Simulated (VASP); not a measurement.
A convergence study with VASP on Cr (space group no. 229 when undisturbed): a few settings are varied, all else stays as given below, so the limit is that of these other settings. One atom is moved off its site, so that forces are finite.

```
Cr
1.0
    2.87136     0.00000     0.00000
    0.00000     2.87136     0.00000
    0.00000     0.00000     2.87136
Cr
2
Direct
  0.00000   0.00000   0.01741
  0.50000   0.50000   0.50000
```
Starting moments (μB, in the order of the record's atoms Cr Cr): 1.5 -1.5.

Method: PBE GGA, VASP's PBE PAW potentials (set 64) (plane waves; VASP 6.6.1). The last row used: 300 eV cut-off, 18×18×18 Γ-centred mesh shifted by (0.5, 0.5, 0.5), Fermi-Dirac smearing of 0.10 eV, potentials Cr_pv.

| setting | E (eV/atom) | pressure (GPa) | largest force (eV/Å) | irreducible k-points |
|---|---|---|---|---|
| 2×2×2 mesh | -10.5139 | -22.71 | 0.764 | 1 |
| 3×3×3 mesh | -9.4219 | -2.90 | 0.286 | 6 |
| 4×4×4 mesh | -9.5460 | 0.14 | 0.327 | 6 |
| 5×5×5 mesh | -9.5490 | -3.56 | 0.320 | 18 |
| 6×6×6 mesh | -9.5175 | -2.46 | 0.304 | 18 |
| 7×7×7 mesh | -9.5353 | -2.39 | 0.281 | 40 |
| 8×8×8 mesh | -9.5327 | -2.59 | 0.289 | 40 |
| 9×9×9 mesh | -9.5313 | -2.05 | 0.289 | 75 |
| 10×10×10 mesh | -9.5317 | -2.55 | 0.282 | 75 |
| 11×11×11 mesh | -9.5303 | -2.39 | 0.283 | 126 |
| 12×12×12 mesh | -9.5309 | -2.35 | 0.285 | 126 |
| 13×13×13 mesh | -9.5318 | -2.44 | 0.286 | 196 |
| 15×15×15 mesh | -9.5313 | -2.41 | 0.285 | 288 |
| 16×16×16 mesh | -9.5314 | -2.37 | 0.285 | 288 |
| 18×18×18 mesh | -9.5313 | … | 0.285 | 405 |

Q: Fill in the missing entry.

A: 
- 18×18×18 mesh, pressure (GPa): -2.40

Left out are rungs that failed or repeat a setting and relaxations that didn't move; long series are thinned to 24 rows.

The structure is a typed Cr crystal (space group no. 229). The cell was not relaxed at this level, it is distorted from the ideal structure.
